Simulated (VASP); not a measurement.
# TlBi2: structure and properties in VASP

What structure does TlBi2 take at this level, and what are its properties? The steps: full relaxation (rev-vdW-DF2), second relaxation, single point with fields (rev-vdW-DF2), band structure (rev-vdW-DF2), density of states (rev-vdW-DF2), vibrations at Γ (rev-vdW-DF2), optical spectrum (rev-vdW-DF2), volume scan with rev-vdW-DF2 and fit for rev-vdW-DF2. The start is a computed cell from the Materials Project.

Main program and level: VASP 6.6.1; rev-vdW-DF2; plane waves and PAW (Tl_d, Bi_d).

### 1. The structure

Before any relaxation, the start is as follows. It takes space group P6/mmm (No. 191, hexagonal). The conventional cell has a = 5.709 Å, b = 5.709 Å, c = 3.394 Å, α = 90.00°, β = 90.00°, γ = 120.00°. Tl has 2 Tl at 3.39 Å and 12 Bi at 3.71 Å nearest. Bi has 5 Bi at 3.30 to 3.39 Å and 6 Tl at 3.71 Å nearest. Farther neighbours are not listed.

### 2. Full relaxation (rev-vdW-DF2)

The start need not lie at this functional's minimum. ISIF = 3 frees volume, shape and positions, and EDIFFG sets the threshold on forces and stress at which the search stops. rev-vdW-DF2 revises the exchange of vdW-DF2 for solids. LUSE_VDW switches on a nonlocal correlation term for dispersion.

File INCAR:

```
SYSTEM = TlBi2
PREC = Accurate
ENCUT = 400
EDIFF = 1E-06
NELM = 100
ISMEAR = 1
SIGMA = 0.2
LREAL = .FALSE.
ALGO = Normal
GGA = MK
AGGAC = 0
LUSE_VDW = .TRUE.
PARAM1 = 0.1234
PARAM2 = 0.711357
ZAB_VDW = -1.8867
LASPH = .TRUE.
NBANDS = 27
LORBIT = 11
LWAVE = .FALSE.
LCHARG = .FALSE.
KPAR = 2
IBRION = 2
NSW = 60
ISIF = 3
EDIFFG = -0.01
```

File POSCAR:

```
TlBi2
1.0
    5.7086645028      0.0000000000      0.0000000000
   -2.8543322514      4.9438484811      0.0000000000
    0.0000000000      0.0000000000      3.3937555800
Tl Bi
1 2
Direct
    0.0000000000      0.0000000000      0.0000000000
    0.6666666700      0.3333333300      0.5000000000
    0.3333333300      0.6666666700      0.5000000000
```

File KPOINTS:

```
Automatic mesh
0
Gamma
5 5 7
0 0 0
```

Potentials, in the order of the species: Tl_d and Bi_d (PBE family, release 64).

The run is started by

```bash
$ mpirun -np 2 vasp_std
```

What it wrote:

```text
[banner, memory and clock lines left out]
running    2 mpi-ranks, on    1 nodes
 distrk:  each k-point on    1 cores,    2 groups
 distr:  one band on    1 cores,    1 groups

 POSCAR found type information on POSCAR TlBi
 POSCAR found :  2 types and       3 ions
|                                                                             |
|               ----> ADVICE to this user running VASP <----                  |
|                                                                             |
|     You have switched on vdW-DFT.                                           |
|     This routine was written and supplied by Jiri Klimes. We recommend      |
|     that you carefully read and cite the following publications:            |
|       J. Klimes, D.R. Bowler, A. Michelides                                 |
|          J. Phys.: Cond Matt. 22 022201 (2010)                              |
|       J. Klimes, D.R. Bowler, A. Michelides                                 |
|          Phys. Rev. B. 83, 195131 (2011)                                    |
|     and references therein.                                                 |
|                                                                             |

|                                                                             |
|               ----> ADVICE to this user running VASP <----                  |
|                                                                             |
|     You enforced a specific xc type in the INCAR file but a different       |
|     [... a line on the potential file left out ...]
|     I HOPE YOU KNOW WHAT YOU ARE DOING!                                     |
|                                                                             |

 LDA part: xc-table for (Slater+PW92), standard interpolation
 POSCAR, INCAR and KPOINTS ok, starting setup
 FFT: planning ... GRIDC
 FFT: planning ... GRID_SOFT
 FFT: planning ... GRID
 WAVECAR not read
 entering main loop
       N       E                     dE             d eps       ncg     rms          rms(c)
DAV:   1     0.397411906949E+03    0.39741E+03   -0.19454E+04  1080   0.151E+03
DAV:   2     0.307807263240E+02   -0.36663E+03   -0.36101E+03  1116   0.430E+02
DAV:   3    -0.428436629685E+00   -0.31209E+02   -0.30773E+02  1265   0.145E+02
DAV:   4    -0.150153720519E+01   -0.10731E+01   -0.10702E+01  1243   0.278E+01
DAV:   5    -0.154870455552E+01   -0.47167E-01   -0.47163E-01  1416   0.539E+00    0.200E+00
DAV:   6    -0.152778504921E+01    0.20920E-01   -0.57788E-02  1233   0.205E+00    0.138E+00
DAV:   7    -0.152414673576E+01    0.36383E-02   -0.26127E-02  1157   0.144E+00    0.433E-01
DAV:   8    -0.152403683227E+01    0.10990E-03   -0.28977E-03  1169   0.419E-01    0.355E-02
DAV:   9    -0.152405097645E+01   -0.14144E-04   -0.14316E-04  1458   0.764E-02    0.171E-02
DAV:  10    -0.152405574738E+01   -0.47709E-05   -0.22058E-05  1198   0.482E-02    0.329E-03
DAV:  11    -0.152405537783E+01    0.36956E-06   -0.14253E-06   642   0.136E-02
   1 F= -.15240554E+01 E0= -.15217227E+01  d E =-.152406E+01
 curvature:   0.00 expect dE= 0.000E+00 dE for cont linesearch  0.000E+00
 trial: gam= 0.00000 g(F)=  0.385E-42 g(S)=  0.187E-01 ort = 0.000E+00 (trialstep = 0.100E+01)
 search vector abs. value=  0.187E-01
 bond charge predicted
       N       E                     dE             d eps       ncg     rms          rms(c)
DAV:   1    -0.171166177959E+01   -0.18761E+00   -0.55870E+00  1233   0.208E+01    0.204E+00
DAV:   2    -0.157838993324E+01    0.13327E+00   -0.25574E-01  1252   0.527E+00    0.102E+00
DAV:   3    -0.153554673667E+01    0.42843E-01   -0.11774E-01  1306   0.352E+00    0.344E-01
DAV:   4    -0.153516947048E+01    0.37727E-03   -0.11232E-02  1143   0.842E-01    0.719E-02
DAV:   5    -0.153516723825E+01    0.22322E-05   -0.82759E-04  1434   0.203E-01    0.308E-02
DAV:   6    -0.153517203451E+01   -0.47963E-05   -0.68370E-05  1176   0.684E-02    0.551E-03
DAV:   7    -0.153517179983E+01    0.23468E-06   -0.41984E-06  1168   0.175E-02
   2 F= -.15351718E+01 E0= -.15333594E+01  d E =-.111164E-01
[...]
3 F= -.15353523E+01 E0= -.15336549E+01  d E =-.112969E-01
[...]
4 F= -.15355634E+01 E0= -.15338797E+01  d E =-.211104E-03
 trial-energy change:   -0.000211  1 .order   -0.000200   -0.000582    0.000182
 step:   0.7975(harm=  0.7823)  dis= 0.00000  next Energy=    -1.535584 (dE=-0.231E-03)
 bond charge predicted
       N       E                     dE             d eps       ncg     rms          rms(c)
DAV:   1    -0.153615559790E+01   -0.59208E-03   -0.15490E-02  1224   0.141E+00    0.126E-01
DAV:   2    -0.153567393328E+01    0.48166E-03   -0.10088E-03  1186   0.372E-01    0.506E-02
DAV:   3    -0.153558041531E+01    0.93518E-04   -0.35502E-04  1306   0.210E-01    0.205E-02
DAV:   4    -0.153558194182E+01   -0.15265E-05   -0.22972E-05  1160   0.322E-02    0.309E-03
DAV:   5    -0.153558204786E+01   -0.10604E-06   -0.37891E-06   960   0.188E-02
   5 F= -.15355820E+01 E0= -.15338939E+01  d E =-.229726E-03
 curvature:  -0.40 expect dE=-0.429E-07 dE for cont linesearch -0.250E-07
 trial: gam= 0.00000 g(F)=  0.160E-41 g(S)=  0.107E-06 ort =-0.603E-05 (trialstep = 0.981E+00)
 search vector abs. value=  0.107E-06
 reached required accuracy - stopping structural energy minimisation
```

It took 2.5 min on 2 MPI ranks of Intel Xeon 6975P-C (Granite Rapids), shared host; peak memory 0.86 GiB.

The logs omit lines about the potential files and the build; timing stands in the text.

Parts of OUTCAR (step 2):

```text
ion  position               nearest neighbor table
   1  0.000  0.000  0.000-   2 3.71   3 3.71   2 3.71   3 3.71   3 3.71   3 3.71   2 3.71   2 3.71
                             2 3.71   2 3.71   3 3.71   3 3.71
   2  0.667  0.333  0.500-   3 3.30   3 3.30   3 3.30   1 3.71   1 3.71   1 3.71   1 3.71   1 3.71
                             1 3.71
   3  0.333  0.667  0.500-   2 3.30   2 3.30   2 3.30   1 3.71   1 3.71   1 3.71   1 3.71   1 3.71
                             1 3.71

  LATTYP: Found a hexagonal cell.
 ALAT       =     5.7086645028
 C/A-ratio  =     0.5944920355

 Subroutine GETGRP returns: Found 24 space group operations
 (whereof 24 operations were pure point group operations)

The static configuration has the point symmetry D_6h.

 Found     20 irreducible k-points:

   k-points           NKPTS =     20   k-points in BZ     NKDIM =     20   number of bands    NBANDS=     27

   dimension x,y,z NGX =    40 NGY =   40 NGZ =   24
   dimension x,y,z NGXF=    80 NGYF=   80 NGZF=   48

   ENCUT  =  400.0 eV  29.40 Ry    5.42 a.u.   9.31  9.31  5.53*2*pi/ulx,y,z

   NELECT =      43.0000    total number of electrons

 k-points in reciprocal lattice and weights: Automatic mesh
   0.00000000  0.00000000  0.00000000       0.006
   0.20000000  0.00000000  0.00000000       0.034
   0.40000000  0.00000000  0.00000000       0.034
   0.20000000  0.20000000  0.00000000       0.034
   0.40000000  0.20000000  0.00000000       0.034
   0.00000000  0.00000000  0.14285714       0.011
   0.20000000  0.00000000  0.14285714       0.069
   0.40000000  0.00000000  0.14285714       0.069
   0.20000000  0.20000000  0.14285714       0.069
[...]
0.20000000  0.20000000  0.42857143       0.069
   0.40000000  0.20000000  0.42857143       0.069

 average (electrostatic) potential at core
       1 -82.6331       2-104.0133       3-104.0133

 E-fermi :   6.7884

 k-point     1 :       0.0000    0.0000    0.0000
  band No.  band energies     occupation
    ...
     18       0.7633      2.00000
     19       3.7619      2.00000
     20       3.7619      2.00000
     21       5.0216      2.00000
     22       5.0216      2.00000
     23       9.5202     -0.00000
     24      12.5248      0.00000
     25      13.2300      0.00000
     26      13.2300      0.00000
     27      13.9809      0.00000

 k-point     2 :       0.2000    0.0000    0.0000
  band No.  band energies     occupation
    ...
     18       0.3251      2.00000
     19       3.1090      2.00000
     20       3.8825      2.00000
     21       6.1332      2.00004
     22       6.6449      1.93152
     23       9.7560     -0.00000
     24      11.1054      0.00000
     25      12.1852      0.00000
     26      12.4429      0.00000
     27      14.1542      0.00000

 k-point     3 :       0.4000    0.0000    0.0000
  band No.  band energies     occupation
    ...
     16      -4.3342      2.00000
     17      -3.8883      2.00000
     18      -0.2767      2.00000
     19       2.5665      2.00000
     20       5.3810      2.00000
     21       7.7503     -0.00000
     22       7.9859     -0.00000
     23       9.6368     -0.00000
     24      10.3511     -0.00000
     25      10.4934     -0.00000
    ...

Total vdW correction in eV:      6.9139441

  Total       -0.0014058     -0.0014058      0.0016416     -0.0000000      0.0000000     -0.0000000
  in kB       -0.0237733     -0.0237733      0.0277616     -0.0000000      0.0000000     -0.0000000
  external PRESSURE =      -0.0065950 kB  Pullay stress =       0.0000000 kB

  energy-cutoff  :      400.00
  volume of cell :       94.74
      direct lattice vectors                 reciprocal lattice vectors
     5.733079113  0.000000000  0.000000000     0.174426339  0.100705094  0.000000000
    -2.866539557  4.964992154  0.000000000    -0.000000000  0.201410187  0.000000000
    -0.000000000 -0.000000000  3.328339216    -0.000000000 -0.000000000  0.300450145

 POSITION                                       TOTAL-FORCE (eV/Angst)
 -----------------------------------------------------------------------------------
     -0.00000      0.00000      0.00000        -0.000000      0.000000     -0.000000
      2.86654      1.65500      1.66417        -0.000000      0.000000     -0.000000
     -0.00000      3.30999      1.66417         0.000000     -0.000000      0.000000
 -----------------------------------------------------------------------------------
    total drift:                                0.000000     -0.000000      0.000000

  FREE ENERGIE OF THE ION-ELECTRON SYSTEM (eV)
  ---------------------------------------------------
  free  energy   TOTEN  =        -1.5355820479 eV

  energy  without entropy=       -1.5305175239  energy(sigma->0) =       -1.53389387

Total vdW correction in eV:      6.9139359

 reached required accuracy - stopping structural energy minimisation

 total charge
# of ion       s       p       d       tot
------------------------------------------
    1        1.224   0.324   9.641  11.190
    2        1.539   1.308   9.911  12.757
    3        1.539   1.308   9.911  12.757
--------------------------------------------------
tot          4.301   2.940  29.463  36.704

[... 3 further parts left out ...]
```

This run has no spin polarisation. Its electron count is odd, so without a moment it is a metal by construction. The k-mesh is coarse for a metal. The PAW data sets were made with PBE, which is usual practice but a small mismatch for other functionals. The run keeps the 24 symmetry operations of its start, so it cannot find a distortion of lower symmetry.

The steps of the relaxation:

```
step  energy less that of the first step (eV)  largest force (eV/Å)  pressure (GPa)  volume (Å³)
   1                                   0.0000                0.0000           -0.43        95.78
   2                                  -0.0111                0.0000            0.08        94.57
   3                                  -0.0113                0.0000            0.17        94.41
   4                                  -0.0115                0.0000           -0.05        94.83
   5                                  -0.0115                0.0000            0.00        94.74
```

```
conventional cell, symmetrised  before  after  change
                         a (Å)   5.709  5.733  +0.4 %
                         b (Å)   5.709  5.733  +0.4 %
                         c (Å)   3.394  3.328  -1.9 %
              volume (Å³/atom)   31.93  31.58  -1.1 %
```

The relaxed structure:

```xyz
3
Lattice="5.7331 0.0000 0.0000 -2.8665 4.9650 0.0000 0.0000 0.0000 3.3283" Properties=species:S:1:pos:R:3 pbc="T T T"
Tl    0.0000    0.0000    0.0000
Bi    2.8665    1.6550    1.6642
Bi    0.0000    3.3100    1.6642
```

Numbers from this step:

```
electrons                       : 43
bands                           : 27
irreducible k-points            : 20
symmetry operations             : 24
free energy (TOTEN)             : -1.536 eV
energy at zero smearing         : -1.534 eV
Fermi energy                    : 6.788 eV
pressure                        : -6.59e-4 GPa
metallic                        : yes
SCF cycles over all ionic steps : 36
```

It ends with forces that vanish by symmetry and a pressure of 0.00 GPa.

### 3. Second relaxation

A relaxation keeps the plane waves of the cell it began with, so it is repeated from the new cell, on a basis made for it.

INCAR is that of step 2.

File POSCAR:

```
TlBi2
1.0
    5.7330791134      0.0000000000      0.0000000000
   -2.8665395567      4.9649921541      0.0000000000
    0.0000000000      0.0000000000      3.3283392157
Tl Bi
1 2
Direct
    0.0000000000      0.0000000000      0.0000000000
    0.6666666700      0.3333333300      0.5000000000
    0.3333333300      0.6666666700      0.5000000000
```

KPOINTS is that of step 2.

The run is started by

```bash
$ mpirun -np 2 vasp_std
```

What it wrote:

```text
[banner, memory and clock lines left out]
running    2 mpi-ranks, on    1 nodes
 distrk:  each k-point on    1 cores,    2 groups
 distr:  one band on    1 cores,    1 groups

 POSCAR found type information on POSCAR TlBi
 POSCAR found :  2 types and       3 ions
 [... a notice as in an earlier step ...]

 [... a notice as in an earlier step ...]

 LDA part: xc-table for (Slater+PW92), standard interpolation
 POSCAR, INCAR and KPOINTS ok, starting setup
 FFT: planning ... GRIDC
 FFT: planning ... GRID_SOFT
 FFT: planning ... GRID
 WAVECAR not read
 entering main loop
       N       E                     dE             d eps       ncg     rms          rms(c)
DAV:   1     0.394128091583E+03    0.39413E+03   -0.19690E+04  1080   0.151E+03
DAV:   2     0.313414579323E+02   -0.36279E+03   -0.35730E+03  1092   0.426E+02
DAV:   3    -0.484600342781E+00   -0.31826E+02   -0.31415E+02  1304   0.145E+02
DAV:   4    -0.151785387081E+01   -0.10333E+01   -0.10302E+01  1220   0.273E+01
DAV:   5    -0.156046032824E+01   -0.42606E-01   -0.42598E-01  1410   0.525E+00    0.209E+00
DAV:   6    -0.153906035485E+01    0.21400E-01   -0.56787E-02  1241   0.204E+00    0.144E+00
DAV:   7    -0.153526764332E+01    0.37927E-02   -0.26661E-02  1171   0.147E+00    0.434E-01
DAV:   8    -0.153510897762E+01    0.15867E-03   -0.29989E-03  1159   0.428E-01    0.334E-02
DAV:   9    -0.153512650831E+01   -0.17531E-04   -0.14149E-04  1469   0.731E-02    0.173E-02
DAV:  10    -0.153513126990E+01   -0.47616E-05   -0.20882E-05  1215   0.465E-02    0.451E-03
DAV:  11    -0.153513088529E+01    0.38460E-06   -0.13627E-06   599   0.131E-02
   1 F= -.15351309E+01 E0= -.15334444E+01  d E =-.153513E+01
 curvature:   0.00 expect dE= 0.000E+00 dE for cont linesearch  0.000E+00
 trial: gam= 0.00000 g(F)=  0.352E-42 g(S)=  0.878E-05 ort = 0.000E+00 (trialstep = 0.100E+01)
 search vector abs. value=  0.878E-05
 reached required accuracy - stopping structural energy minimisation
```

Elapsed: 34 s, on 2 MPI ranks; peak memory 0.84 GiB.

From OUTCAR (step 3):

```text
  LATTYP: Found a hexagonal cell.
 ALAT       =     5.7330791134
 C/A-ratio  =     0.5805500238

The static configuration has the point symmetry D_6h.

 Found     20 irreducible k-points:

   ENCUT  =  400.0 eV  29.40 Ry    5.42 a.u.   9.35  9.35  5.43*2*pi/ulx,y,z

   NELECT =      43.0000    total number of electrons

 E-fermi :   6.7883

 k-point     1 :       0.0000    0.0000    0.0000
  band No.  band energies     occupation
    ...
     18       0.7633      2.00000
     19       3.7618      2.00000
     20       3.7618      2.00000
     21       5.0216      2.00000
     22       5.0216      2.00000
     23       9.5202     -0.00000
     24      12.5249      0.00000
     25      13.2300      0.00000
     26      13.2300      0.00000
     27      13.9810      0.00000

 k-point     2 :       0.2000    0.0000    0.0000
  band No.  band energies     occupation
    ...
     18       0.3251      2.00000
     19       3.1090      2.00000
     20       3.8824      2.00000
     21       6.1331      2.00004
     22       6.6449      1.93151
     23       9.7560     -0.00000
     24      11.1054      0.00000
     25      12.1853      0.00000
     26      12.4429      0.00000
     27      14.1543      0.00000

Total vdW correction in eV:      6.9139097

  Total       -0.0050828     -0.0050828     -0.0222396      0.0000000      0.0000000      0.0000000
  in kB       -0.0859564     -0.0859564     -0.3761009      0.0000000      0.0000000      0.0000000
  external PRESSURE =      -0.1826712 kB  Pullay stress =       0.0000000 kB

  energy-cutoff  :      400.00
  volume of cell :       94.74
      direct lattice vectors                 reciprocal lattice vectors
     5.733079113  0.000000000  0.000000000     0.174426339  0.100705094  0.000000000
    -2.866539557  4.964992154  0.000000000     0.000000000  0.201410187  0.000000000
     0.000000000  0.000000000  3.328339216     0.000000000  0.000000000  0.300450145

 POSITION                                       TOTAL-FORCE (eV/Angst)
 -----------------------------------------------------------------------------------
      0.00000      0.00000      0.00000        -0.000000      0.000000      0.000000
      2.86654      1.65500      1.66417         0.000000      0.000000      0.000000
     -0.00000      3.30999      1.66417        -0.000000      0.000000      0.000000
 -----------------------------------------------------------------------------------
    total drift:                                0.000000     -0.000000      0.000000

  FREE ENERGIE OF THE ION-ELECTRON SYSTEM (eV)
  ---------------------------------------------------
  free  energy   TOTEN  =        -1.5351308853 eV

  energy  without entropy=       -1.5300715047  energy(sigma->0) =       -1.53344443

Total vdW correction in eV:      6.9139175

[... 5 parts as in an earlier step ...]

[... 7 further parts left out ...]
```

Little changed from the start: no atom moved by 0.005 Å and no cell edge by 0.1 %.

This step gave:

```
free energy (TOTEN)             : -1.535 eV
energy at zero smearing         : -1.533 eV
pressure                        : -0.01827 GPa
SCF cycles over all ionic steps : 11
```

It ends with forces that vanish by symmetry and a pressure of -0.02 GPa. The volume moved by under 0.01 %: the run met its threshold at the first step.

(Continued in part 2 of 5.)

[Lines on the potential files, build, host, timing and source positions are cut from VASP's logs without a mark.]

[Logs are printed without paths, hosts, clocks, repeated set-up lines and the standing remarks that a program may print on its own settings, such as how far it seeks lower states.]

[Hosts, paths, dates, database ids (printed as entryN), source tags and the programs' standing remarks are cut or masked in the printed files.]

[A measured line is paired with the nearest computed mode of its activity, which favours agreement.]

[In band tables of VASP the shares of atoms and orbitals are scaled to a sum of 1 inside the atoms' spheres.]
